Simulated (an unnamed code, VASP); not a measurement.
**BCl3 in two plane-wave programs**

Aim: how closely do two programs agree when they are given the same cell, functional and k mesh? The cell is taken from a series of runs on this material, whose earlier steps may have relaxed, scaled, displaced or heated it; both programs get it as it stands.

Main program and level: unnamed code; plane waves, with VASP 6.6.1 beside it; HSE06 with D3(BJ).

## Step 1: Set-up

The cell holds 4 atoms: 1 B and 3 Cl. Its edges and angles: a = 14.000 Å, b = 14.300 Å, c = 14.600 Å, α = 90.0°, β = 90.0°, γ = 90.0°. As first built, before any earlier steps moved the atoms or strained the cell (in the runner's words): one molecule of BCl3 in a box of 14 x 14.3 x 14.6 A, bonds from typed starting values. Vacuum lies along a, b and c.

## Step 2: unnamed code: single point, HSE06 with D3(BJ)

The unnamed code runs on its default PAW (the set named soft_2) files.

With cell and atoms fixed, the geometry can't cause a difference; cores, projectors, grids and the points listed under the comparison can.

input.yaml

```yaml
crystal:
  lattice:
    - [14.0, 0.0, 0.0]
    - [0.0, 14.3, 0.0]
    - [0.0, 0.0, 14.6]
  atoms:
    - { symbol: B, position: [0.50073, 0.50033, 0.5284] }
    - { symbol: Cl, position: [0.50085, 0.50081, 0.40878] }
    - { symbol: Cl, position: [0.60869, 0.49857, 0.58829] }
    - { symbol: Cl, position: [0.39266, 0.50161, 0.58813] }
kpoints:
  mp_grid: { grid: [1, 1, 1] }
hamiltonian:
  xc: hse06
  dispersion: d3bj
scf:
  occupations: { method: fermi_dirac, width: 0.01 }
output:
  forces: true
```

Launch:

```
$ dft run input.yaml --threads 5 --pin off --max-ram 76800MiB --backend cuda --events-out ev --progress --plain --runs-dir out
```

Numbers of over 12 decimals in the logs are rounded to 6 here.

What it wrote:

```text
Engine: dft, x86_64-unknown-linux-gnu
Pseudopotentials: kind: paw
Pseudopotential: B, paw, valence charge 3, recommended cutoff 420 eV (normal), B.paw
Pseudopotential: Cl, paw, valence charge 7, recommended cutoff 420 eV (normal), Cl.paw
Functional definition: HSE06
  parameter a = 0.25
  parameter omega = 0.11/bohr
  exchange = pbe_x - a*pbe_x_sr(omega) + a*exact_x_sr(omega)
  correlation = pbe_c
device memory: the entry about to start is reckoned to put 2.5 GiB on a device that reports 72.3 GiB free
GPU FFT provider: cuFFT
GPU libraries: cuBLAS 13.8.2, cuFFT 12.4.0, cuSOLVER 12.3.4
Crystal: 4 atoms, lattice volume = 2922.920 Å³
Basis set: ecut = 420 eV, 57165 PW (Γ), exchange–correlation on 192×192×200 points (8 copies of the dense FFT grid, shifted against one another)
Bands: 16, of which v1, the nominal top of the filled ones, is band 12 counted from 1 (11 counted from 0)
Symmetry: 1 space group operations
Space group: P1 (ITA 1), of the structure as read, at distance tolerance 1.4e-4 Å
k-points: 1
Non-local potential: B, projectors of the file, l = 0: 2, l = 1: 2, l = 2: 1
Non-local potential: Cl, projectors of the file, l = 0: 2, l = 1: 2, l = 2: 2
PAW form: soft (Blöchl's): semilocal exchange-correlation on the pseudo side does not see the compensation charge
PAW frozen core: B, regenerated for the run's functional, and the local potential with it (the file was generated under x = pbe(κ = 0.804, μ = 0.219515), c = pbe(β = 0.066725))
PAW frozen core: Cl, regenerated for the run's functional, and the local potential with it (the file was generated under x = pbe(κ = 0.804, μ = 0.219515), c = pbe(β = 0.066725))
PAW one-centre angular grid: B, 110 points (default); XC on 64 Gauss nodes
PAW one-centre angular grid: Cl, 110 points (default); XC on 64 Gauss nodes
Initial density: superposition of atomic densities (neutral atoms: chi_scale 0, normalization atom), corrected by the library's trained network
Initial wavefunctions: pseudopotential atomic-orbital guess
GPU buffer pool allocated for 921600 grid points (all kernels)
GPU transforms: local potential and band sums: pruned to the plane-wave sphere, on 96×96×100
Functional: x = pbe(κ = 0.804, μ = 0.219515), c = pbe(β = 0.066725), warm-up for x = pbe(κ = 0.804, μ = 0.219515) + 0.25 (exact − pbe) at short range (hse, ω = 0.207870 Å⁻¹), c = pbe(β = 0.066725); HSE06 as pw.x's `hse` composes it (authors' and Libxc's form: `xc: wpbeh`)
SCF iter   1: F=—  HF=-3398.326588 eV  |F-HF|=—  |Δ(HF+E_count)|=         —  Δρ=2.63e-4  dr2=3.99e-3  ethr=1.77e-3  ⟨swp⟩=17.0  Hψ=100  notcnv=0
preconditioner: auto → none  [insulator: Δε(μ)=4.975 eV  Ē_g=8.856 eV  σ=0.010 eV  W_gap=1.00  n_scr=80 (ndim 8)  ℏωp=2.9 eV  f_vac=0.923  D(μ)=0.00/eV (n_scr^D=0)]
SCF iter   2: F=-3398.326727 eV  HF=-3398.326427 eV  |F-HF|=3.00e-4  |Δ(HF+E_count)|=   1.60e-4  Δρ=1.72e-4  dr2=1.49e-3  ethr=1.66e-5  ⟨swp⟩=6.0  Hψ=57  notcnv=0  defer=3
SCF 1 stopped early in 2 iterations: F = -3398.326727 eV  dr2 = 1.49e-3
  greatest PAW one-centre occupation: 0.910 electrons in one spin orbital (limit 2), on the Cl atom at site 3 (counted from 0), in its partial waves of l = 0
device memory: the entry about to start is reckoned to put 4.0 GiB on a device that reports 72.3 GiB free
GPU FFT provider: cuFFT
GPU libraries: cuBLAS 13.8.2, cuFFT 12.4.0, cuSOLVER 12.3.4
Initial density: handed on by an earlier stage of this run
Initial wavefunctions: those handed on with the density
GPU buffer pool allocated for 921600 grid points (all kernels)
GPU transforms: local potential and band sums: pruned to the plane-wave sphere, on 96×96×100
Functional: x = pbe(κ = 0.804, μ = 0.219515) + 0.25 (exact − pbe) at short range (hse, ω = 0.207870 Å⁻¹), c = pbe(β = 0.066725); HSE06 as pw.x's `hse` composes it (authors' and Libxc's form: `xc: wpbeh`)
Exchange kernel: α = 0.2500, screened, ω = 0.2079 Å⁻¹, Wigner–Seitz truncation, v(0) = 1020.6260 eV·Å³, q-mesh 1×1×1, nearest image of the exchange supercell L = 14.00 Å, pair-density grid 64×64×64, without the augmentation charges, whose exchange is taken in its separable form (sized by the pseudopotential files, 96×96×100 at the most)
Frozen-core exchange: fock
SCF iter   1: F=—  HF=-3400.446271 eV  |F-HF|=—  |Δ(HF+E_count)|=         —  Δρ=8.39e-4  dr2=2.15e-2  ethr=6.20e-5  ⟨swp⟩=18.0  Hψ=84  notcnv=0
preconditioner: auto → none  [insulator: Δε(μ)=6.574 eV  Ē_g=10.257 eV  σ=0.010 eV  W_gap=1.00  n_scr=80 (ndim 8)  ℏωp=2.9 eV  f_vac=0.924  D(μ)=0.00/eV (n_scr^D=0)]
SCF iter   2: F=—  HF=-3400.440961 eV  |F-HF|=—  |Δ(HF+E_count)|=   5.31e-3  Δρ=3.47e-4  dr2=3.45e-3  ethr=6.20e-5  ⟨swp⟩=7.0  Hψ=51  notcnv=0
SCF iter   3: F=—  HF=-3400.446177 eV  |F-HF|=—  |Δ(HF+E_count)|=   5.22e-3  Δρ=2.24e-4  dr2=1.41e-3  ethr=1.18e-5  ⟨swp⟩=5.0  Hψ=48  notcnv=0  defer=3
iter 4 solved again at ethr=2.41e-7 eV; its pass at ethr=5.62e-6 eV (dr2=5.77e-5 eV) is discarded
SCF iter   4: F=—  HF=-3400.445949 eV  |F-HF|=—  |Δ(HF+E_count)|=   2.28e-4  Δρ=5.15e-5  dr2=9.02e-5  ethr=2.41e-7  ⟨swp⟩=4.0  Hψ=81  notcnv=0  defer=2
SCF iter   5: F=—  HF=-3400.446133 eV  |F-HF|=—  |Δ(HF+E_count)|=   1.85e-4  Δρ=2.34e-5  dr2=3.49e-5  ethr=2.35e-7  ⟨swp⟩=5.0  Hψ=45  notcnv=0  defer=3
SCF iter   6: F=-3400.446124 eV  HF=-3400.446124 eV  |F-HF|=1.47e-7  |Δ(HF+E_count)|=   8.78e-6  Δρ=5.82e-6  dr2=1.09e-6  ethr=1.28e-7  ⟨swp⟩=5.0  Hψ=47  notcnv=0  defer=3
SCF 2 stopped early in 6 iterations: F = -3400.446124 eV  dr2 = 1.09e-6
  Residual-converged pass: ⟨swp⟩=4.0  Hψ=47  notcnv=0  max |occ|·‖R‖ = 6.3e-6 eV (tolerance 6.7e-6 eV)  dr2=1.12e-6  dr2_onsite=4.66e-8  max |Δocc| = 0.0e0
  greatest PAW one-centre occupation: 0.919 electrons in one spin orbital (limit 2), on the Cl atom at site 2 (counted from 0), in its partial waves of l = 0
hybrid outer 1: dexx = +6.188e-3 eV, tail = 4.21e-6 eV
GPU FFT provider: cuFFT
GPU libraries: cuBLAS 13.8.2, cuFFT 12.4.0, cuSOLVER 12.3.4
GPU buffer pool allocated for 921600 grid points (all kernels)
GPU transforms: local potential and band sums: pruned to the plane-wave sphere, on 96×96×100
Exchange kernel: α = 0.2500, screened, ω = 0.2079 Å⁻¹, Wigner–Seitz truncation, v(0) = 1020.6260 eV·Å³, q-mesh 1×1×1, nearest image of the exchange supercell L = 14.00 Å, pair-density grid 64×64×64, without the augmentation charges, whose exchange is taken in its separable form (sized by the pseudopotential files, 96×96×100 at the most)
Frozen-core exchange: fock
SCF iter   1: F=—  HF=-3400.446114 eV  |F-HF|=—  |Δ(HF+E_count)|=         —  Δρ=2.72e-6  dr2=1.89e-7  ethr=8.78e-8  ⟨swp⟩=20.0  Hψ=72  notcnv=0
preconditioner: auto → none  [insulator: Δε(μ)=6.504 eV  Ē_g=10.293 eV  σ=0.010 eV  W_gap=1.00  n_scr=80 (ndim 8)  ℏωp=2.9 eV  f_vac=0.928  D(μ)=0.00/eV (n_scr^D=0)]
SCF iter   2: F=—  HF=-3400.446114 eV  |F-HF|=—  |Δ(HF+E_count)|=   6.62e-8  Δρ=1.19e-6  dr2=2.85e-8  ethr=6.92e-10  ⟨swp⟩=5.0  Hψ=42  notcnv=0
SCF iter   3: F=—  HF=-3400.446114 eV  |F-HF|=—  |Δ(HF+E_count)|=   1.39e-7  Δρ=5.26e-7  dr2=1.63e-8  ethr=8.09e-11  ⟨swp⟩=5.0  Hψ=51  notcnv=0  defer=3
SCF iter   4: F=—  HF=-3400.446114 eV  |F-HF|=—  |Δ(HF+E_count)|=   3.56e-9  Δρ=2.51e-7  dr2=4.26e-9  ethr=6.41e-11  ⟨swp⟩=5.0  Hψ=49  notcnv=0  defer=3
SCF iter   5: F=-3400.446114 eV  HF=-3400.446114 eV  |F-HF|=1.36e-11  |Δ(HF+E_count)|=   1.24e-9  Δρ=3.25e-8  dr2=9.08e-11  ethr=1.40e-11  ⟨swp⟩=5.0  Hψ=48  notcnv=0  defer=2
SCF 3 converged in 5 iterations: F = -3400.446114 eV  dr2 = 9.08e-11
  Residual-converged pass: ⟨swp⟩=3.0  Hψ=36  notcnv=0  max |occ|·‖R‖ = 4.9e-7 eV (tolerance 6.3e-7 eV)  dr2=8.98e-11  dr2_onsite=6.44e-13  max |Δocc| = 0.0e0
hybrid outer 2: dexx = +7.013e-8 eV, tail = 5.24e-10 eV, Δε = 5.46e-4 eV (about 7.59e-6 eV left of the loop's levels), ΔF = 7.24e-4 eV/Å (tail 1.14e-4)
hybrid SCF converged: 2 outer / 11 inner (+2 warm-up), last move |dexx| = 7.01e-8 eV, tail = 5.24e-10 eV
Stability not checked: this state was not tested for a lower state beside it, because the functional holds exact exchange (a hybrid, or Hartree-Fock), whose exchange loop this test does not read (fock_operator; see scf.lower_state_search)
Free energy (F): -3400.446114 eV
Frozen-core exchange: fock
Harris-Foulkes:  -3400.446114 eV  (|F-HF|=1.36e-11)
Internal energy: -3400.446114 eV  (E = F + TS)
E sigma→0 (E₀):  -3400.446114 eV
Fermi energy:    -5.213811 eV
--- Per-component energies (eV) ---
  E_band       = -332.280657
  E_kinetic    = 526.454527
  E_local      = -3525.707588  (includes V_loc(G=0)·N_el)
  E_nonlocal   = 96.893233
  E_hartree    = 1498.288510
  E_xc         = -281.846256
  E_vxc        = -319.447367  (∫ρ·V_xc dr)
  E_exx        = -50.690704  (= α·E_x^exact, valence–valence)
  E_paw        = -2076.291872  (= ΣΔE_a)
  E_vpaw       = -5.669307  (= ΣTr[D̂ρ^β])
  E_aug_tail   = 0.000267  (compensation charges beyond the density's cutoff)
  E_ewald      = 412.893294
  E_disp       = -0.093519  (pairwise vdW)
  E_core_change = -0.346006  (= ΣΔE_core)
  E_smearing   = -0.000000  (= −TS)
  E_closure    = -0.000000  (closes the sum)
  Σ components = -3400.446114   (vs F -3400.446114, Δ=4.55e-13)
--- Forces (eV/Å), atoms counted from 1 ---
  atom   1  B     -0.00074198     0.00002582    -0.00269419
  atom   2  Cl    -0.00101884    -0.00117616     0.30175281
  atom   3  Cl    -0.25752139     0.00428611    -0.14891449
  atom   4  Cl     0.25927191    -0.00313603    -0.15021735
  max |Σ_I F_I| component: 7.32e-5 eV/Å
--- Band table (eV) ---
  k-point 0: bands = [... 8 lower, -9.3565, -9.2161, -9.2154, -8.4658, -1.9618]
  guard bands above this table: 3 of the run's 16 bands. The solve was not asked for them (output.publish_guard_bands: true or output.eigenvalues: true publishes all)
```

The job ended after 4.5 s (1 × NVIDIA H100 80GB HBM3 with 5 threads of AMD EPYC 7R13 (Zen 3), shared host; peak memory 1.7 GiB).

The column dr2 measures how far the density is from self-consistency, as an energy; F and HF (Harris–Foulkes) agree once it is small.

## Step 3: VASP: single point, HSE06 with D3(BJ)

The same cell, functional, mesh and smearing now go to VASP, with its own data sets.

Lines of VASP's logs that name or quote its potential files are left out.

The run reads the wave functions of an earlier VASP run, which isn't shown here.

INCAR

```
SYSTEM = BCl3
PREC = Accurate
ENCUT = 910
EDIFF = 1E-06
NELM = 100
ISMEAR = -1
SIGMA = 0.01
LREAL = .FALSE.
ALGO = Normal
LHFCALC = .TRUE.
AEXX = 0.25
GGA = PE
HFSCREEN = 0.208
IVDW = 12
VDW_S6 = 1
VDW_S8 = 2.31
VDW_A1 = 0.383
VDW_A2 = 5.685
LASPH = .TRUE.
NBANDS = 18
PRECFOCK = Fast
LORBIT = 11
LWAVE = .FALSE.
LCHARG = .FALSE.
ISIF = 2
```

POSCAR

```
BCl3
1.0
   14.0000000000      0.0000000000      0.0000000000
    0.0000000000     14.3000000000      0.0000000000
    0.0000000000      0.0000000000     14.6000000000
B Cl
1 3
Direct
    0.5007300000      0.5003300000      0.5284000000
    0.5008500000      0.5008100000      0.4087800000
    0.6086900000      0.4985700000      0.5882900000
    0.3926600000      0.5016100000      0.5881300000
```

KPOINTS

```
Automatic mesh
0
Gamma
1 1 1
0 0 0
```

PAW data sets: B_h and Cl_h (PBE family, release 64).

Launch:

```
$ export OMP_NUM_THREADS=4
$ mpirun -np 1 vasp_gam
```

What it wrote:

```text
[banner, memory and clock lines left out]
running    1 mpi-ranks, on    1 nodes
 distrk:  each k-point on    1 cores,    1 groups
 distr:  one band on    1 cores,    1 groups
 Offloading initialized ...    1 GPUs detected
 POSCAR found type information on POSCAR B Cl
 POSCAR found :  2 types and       4 ions
 LDA part: xc-table for (Slater+PW92), standard interpolation
 found WAVECAR, reading the header
 POSCAR, INCAR and KPOINTS ok, starting setup
 FFT: planning ... GRIDC
 FFT: planning ... GRID_SOFT
 FFT: planning ... GRID
 reading WAVECAR
 the WAVECAR file was read successfully
 initial charge from wavefunction
 entering main loop
       N       E                     dE             d eps       ncg     rms          rms(c)
DAV:   1    -0.194058310288E+02   -0.19406E+02   -0.45936E-01    56   0.572E+00    0.220E+00
DAV:   2    -0.194076494044E+02   -0.18184E-02   -0.35133E-02    48   0.127E+00    0.149E+00
DAV:   3    -0.194055518046E+02    0.20976E-02   -0.69114E-03    56   0.511E-01    0.959E-01
DAV:   4    -0.194054715160E+02    0.80289E-04   -0.14605E-03    56   0.238E-01    0.598E-01
DAV:   5    -0.194053374371E+02    0.13408E-03   -0.11009E-04    48   0.760E-02    0.345E-01
DAV:   6    -0.194052891212E+02    0.48316E-04   -0.77820E-05    56   0.520E-02    0.191E-01
DAV:   7    -0.194052777059E+02    0.11415E-04   -0.14410E-05    56   0.246E-02    0.104E-01
DAV:   8    -0.194052756307E+02    0.20752E-05   -0.14423E-06    48   0.898E-03    0.611E-02
DAV:   9    -0.194052779895E+02   -0.23588E-05   -0.10986E-06    40   0.747E-03    0.345E-02
DAV:  10    -0.194052821420E+02   -0.41525E-05   -0.51885E-07    48   0.501E-03    0.196E-02
DAV:  11    -0.194052868457E+02   -0.47037E-05   -0.28729E-07    48   0.357E-03    0.108E-02
DAV:  12    -0.194052915545E+02   -0.47088E-05   -0.18576E-07    32   0.264E-03    0.590E-03
DAV:  13    -0.194052959953E+02   -0.44409E-05   -0.12551E-07    40   0.204E-03    0.310E-03
DAV:  14    -0.194053000020E+02   -0.40067E-05   -0.80767E-08    32   0.159E-03    0.169E-03
[...]
DAV:  21    -0.194053172610E+02   -0.17128E-05   -0.76179E-09    40   0.351E-04    0.347E-04
DAV:  22    -0.194053188162E+02   -0.15552E-05   -0.56692E-09    28   0.297E-04    0.309E-04
DAV:  23    -0.194053202307E+02   -0.14145E-05   -0.43357E-09    40   0.256E-04    0.276E-04
DAV:  24    -0.194053215308E+02   -0.13000E-05   -0.32593E-09    32   0.221E-04    0.248E-04
DAV:  25    -0.194053227343E+02   -0.12035E-05   -0.24437E-09    40   0.189E-04    0.224E-04
DAV:  26    -0.194053238514E+02   -0.11171E-05   -0.18746E-09    32   0.164E-04    0.203E-04
DAV:  27    -0.194053248917E+02   -0.10403E-05   -0.14855E-09    40   0.144E-04    0.185E-04
DAV:  28    -0.194053258610E+02   -0.96935E-06   -0.11859E-09    32   0.128E-04
   1 F= -.19498841E+02 E0= -.19498841E+02  d E =-.527445E-12
```

OUTCAR, selected parts (step 3):

```text
ion  position               nearest neighbor table
   1  0.501  0.500  0.528-   3 1.75   4 1.75   2 1.75
   2  0.501  0.501  0.409-   1 1.75
   3  0.609  0.499  0.588-   1 1.75
   4  0.393  0.502  0.588-   1 1.75

  LATTYP: Found a simple orthorhombic cell.
 ALAT       =    14.0000000000
 B/A-ratio  =     1.0214285714
 C/A-ratio  =     1.0428571429

 Subroutine GETGRP returns: Found  1 space group operations
 (whereof  1 operations were pure point group operations)

The static configuration has the point symmetry C_1 .

 Found      1 irreducible k-points:

   k-points           NKPTS =      1   k-points in BZ     NKDIM =      1   number of bands    NBANDS=     18

   dimension x,y,z NGX =   140 NGY =  144 NGZ =  144
   dimension x,y,z NGXF=   280 NGYF=  288 NGZF=  288

   ENCUT  =  910.0 eV  66.88 Ry    8.18 a.u.  34.44 35.17 35.91*2*pi/ulx,y,z

   NELECT =      24.0000    total number of electrons

 k-points in reciprocal lattice and weights: Automatic mesh
   0.00000000  0.00000000  0.00000000       1.000

  exchange ACFDT corr.  =         0.00000000  see jH, gK, PRB 81, 115126

 average (electrostatic) potential at core
       1 -84.4682       2-151.1778       3-151.1788       4-151.1788

 E-fermi :  -8.2154

 k-point     1 :       0.0000    0.0000    0.0000
  band No.  band energies     occupation
    ...
      8      -9.3789      2.00000
      9      -9.3782      2.00000
     10      -9.2392      2.00000
     11      -9.2384      2.00000
     12      -8.4926      2.00000
     13      -1.9772      0.00000
     14      -0.3498      0.00000
     15       0.4362      0.00000
     16       0.5485      0.00000
     17       0.6131      0.00000
    ...

 Edisp (eV)   -0.09352

  Total      -0.89284     0.00580    -0.92251     0.01241     0.00357     0.00261
  in kB      -0.48940     0.00318    -0.50567     0.00680     0.00196     0.00143
  external pressure =       -0.33 kB  Pullay stress =        0.00 kB

  energy-cutoff  :      910.00
  volume of cell :     2922.92
      direct lattice vectors                 reciprocal lattice vectors
    14.000000000  0.000000000  0.000000000     0.071428571  0.000000000  0.000000000
     0.000000000 14.300000000  0.000000000     0.000000000  0.069930070  0.000000000
     0.000000000  0.000000000 14.600000000     0.000000000  0.000000000  0.068493151

 POSITION                                       TOTAL-FORCE (eV/Angst)
 -----------------------------------------------------------------------------------
      7.01022      7.15472      7.71464        -0.000679      0.000028     -0.002735
      7.01190      7.16158      5.96819        -0.001019     -0.001469      0.346210
      8.52166      7.12955      8.58903        -0.296233      0.005070     -0.171125
      5.49724      7.17302      8.58670         0.297931     -0.003629     -0.172349
 -----------------------------------------------------------------------------------
    total drift:                               -0.000083     -0.000022      0.000089

  FREE ENERGIE OF THE ION-ELECTRON SYSTEM (eV)
  ---------------------------------------------------
  free  energy   TOTEN  =       -19.4988414295 eV

  energy  without entropy=      -19.4988414295  energy(sigma->0) =      -19.49884143

 total charge
# of ion       s       p       d       tot
------------------------------------------
    1        0.184   0.349   0.000   0.533
    2        1.126   2.231   0.000   3.357
    3        1.126   2.231   0.000   3.357
    4        1.126   2.231   0.000   3.357
--------------------------------------------------
tot          3.562   7.041   0.000  10.603
```

## Step 4: Comparison

Known differences besides the potentials themselves: exact exchange at q = 0 is treated differently, which shows on coarse meshes; VASP keeps PBE cores, the unnamed code makes them for the functional; the cutoff is 420 eV in the unnamed code and 910 eV in VASP; VASP takes a coarser grid for exact exchange (PRECFOCK = Fast). Total energies have different zeros and are not compared.

The two programs side by side:

| quantity | unnamed code | VASP | difference |
| --- | --- | --- | --- |
| gap on the k mesh (eV) | 6.504 | 6.515 | -0.011 |

Forces (eV/Å; atoms numbered as in POSCAR):

| atom | unnamed code x, y, z | VASP x, y, z |
| --- | --- | --- |
| B1 | -0.001, 0.000, -0.003 | -0.001, 0.000, -0.003 |
| Cl2 | -0.001, -0.001, 0.302 | -0.001, -0.001, 0.346 |
| Cl3 | -0.258, 0.004, -0.149 | -0.296, 0.005, -0.171 |
| Cl4 | 0.259, -0.003, -0.150 | 0.298, -0.004, -0.172 |

The forces differ by 22 meV/Å r.m.s., which is 12.9 % of the r.m.s. force of 0.172 eV/Å (both taken over all components).

## Step 5: Results

| Quantity | Value |
| --- | --- |
| r.m.s. force difference (single point, HSE06 with D3(BJ)) | 22 meV/Å |

The r.m.s. force difference is 22 meV/Å (single point, HSE06 with D3(BJ)), beyond the 12 meV/Å picked in this series as the mark of a large difference. What causes the difference of the single point, HSE06 with D3(BJ) pair stays open here. How closely two codes agree says nothing of how well the functional describes the real material.

[Lines on the potential files, build, host, timing and source positions are cut from VASP's logs without a mark.]

[Logs are printed without paths, hosts, clocks, repeated set-up lines and the standing remarks that a program may print on its own settings, such as how far it seeks lower states.]

[Hosts, paths, dates, database ids (printed as entryN), source tags and the programs' standing remarks are cut or masked in the printed files.]

[VASP runs that did not converge can be left out without a line of their own.]
